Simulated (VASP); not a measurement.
```
Mo
1.0
   -1.55719     1.55719     1.55719
    1.55719    -1.55719     1.55719
    1.55719     1.55719    -1.55719
Mo
1
Cartesian
  0.00000   0.00000   0.00000
```

All values below come from LDA (Ceperley-Alder, Perdew-Zunger), VASP's LDA PAW potentials (set 64) (plane waves; VASP 6.6.1). Settings: 480 eV cut-off, 20×20×20 Γ-centred mesh, first-order Methfessel-Paxton smearing of 0.10 eV, potentials Mo_sv.

Each row applies one change to this cell, which was relaxed at other settings and keeps the small stress of the first row; at a fixed cut-off the stress holds a Pulay part, so it need not integrate to ΔE exactly. Stress is in GPa, positive when the cell is compressed.

```json
[
 {"change": "none", "ΔE (meV/atom)": "0.0", "σxx": "0.47", "σyy": "0.47", "σzz": "0.47", "largest shear component, with its sign (GPa)": "0.00", "largest force (eV/Å)": "0.000"},
 {"change": "biaxial strain of +0.5 % in the xy plane", "ΔE (meV/atom)": "1.1", "σxx": "-2.91", "σyy": "-2.91", "σzz": "-1.36", "largest shear component, with its sign (GPa)": "0.00", "largest force (eV/Å)": "0.000"},
 {"change": "biaxial strain of -0.5 % in the xy plane", "ΔE (meV/atom)": "2.2", "σxx": "4.00", "σyy": "4.00", "σzz": "2.42", "largest shear component, with its sign (GPa)": "0.00", "largest force (eV/Å)": "0.000"},
 {"change": "biaxial strain of +1.0 % in the xy plane", "ΔE (meV/atom)": "5.3", "σxx": "-6.14", "σyy": "-6.14", "σzz": "-3.07", "largest shear component, with its sign (GPa)": "0.00", "largest force (eV/Å)": "0.000"},
 {"change": "biaxial strain of -1.0 % in the xy plane", "ΔE (meV/atom)": "7.7", "σxx": "7.68", "σyy": "7.68", "σzz": "4.49", "largest shear component, with its sign (GPa)": "0.00", "largest force (eV/Å)": "0.000"},
 {"change": "biaxial strain of +1.5 % in the xy plane", "ΔE (meV/atom)": "12.5", "σxx": "-9.24", "σyy": "-9.24", "σzz": "-4.67", "largest shear component, with its sign (GPa)": "0.00", "largest force (eV/Å)": "0.000"},
 {"change": "biaxial strain of -1.5 % in the xy plane", "ΔE (meV/atom)": "16.8", "σxx": "11.53", "σyy": "11.53", "σzz": "6.66", "largest shear component, with its sign (GPa)": "0.00", "largest force (eV/Å)": "0.000"},
 {"change": "biaxial strain of +2.0 % in the xy plane", "ΔE (meV/atom)": "22.7", "σxx": "-12.21", "σyy": "-12.21", "σzz": "-6.16", "largest shear component, with its sign (GPa)": "0.00", "largest force (eV/Å)": "0.000"},
 {"change": "biaxial strain of -2.0 % in the xy plane", "ΔE (meV/atom)": "29.4", "σxx": "15.60", "σyy": "15.60", "σzz": "8.87", "largest shear component, with its sign (GPa)": "0.00", "largest force (eV/Å)": "0.000"},
 {"change": "biaxial strain of +2.5 % in the xy plane", "ΔE (meV/atom)": "35.7", "σxx": "-15.05", "σyy": "-15.05", "σzz": "-7.56", "largest shear component, with its sign (GPa)": "0.00", "largest force (eV/Å)": "0.000"},
 {"change": "biaxial strain of -2.5 % in the xy plane", "ΔE (meV/atom)": "45.8", "σxx": "19.94", "σyy": "19.94", "σzz": "11.12", "largest shear component, with its sign (GPa)": "0.00", "largest force (eV/Å)": "0.000"},
 {"change": "biaxial strain of +3.0 % in the xy plane", "ΔE (meV/atom)": "51.5", "σxx": "-17.74", "σyy": "-17.74", "σzz": "-8.89", "largest shear component, with its sign (GPa)": "0.00", "largest force (eV/Å)": "0.000"},
 {"change": "biaxial strain of -3.0 % in the xy plane", "ΔE (meV/atom)": "66.3", "σxx": "24.51", "σyy": "24.51", "σzz": "13.46", "largest shear component, with its sign (GPa)": "0.00", "largest force (eV/Å)": "0.000"}
]
```

Failed runs are left out, and for metals the shear rows, which the mesh's noise covers.

The compound is Mo in the bcc structure.
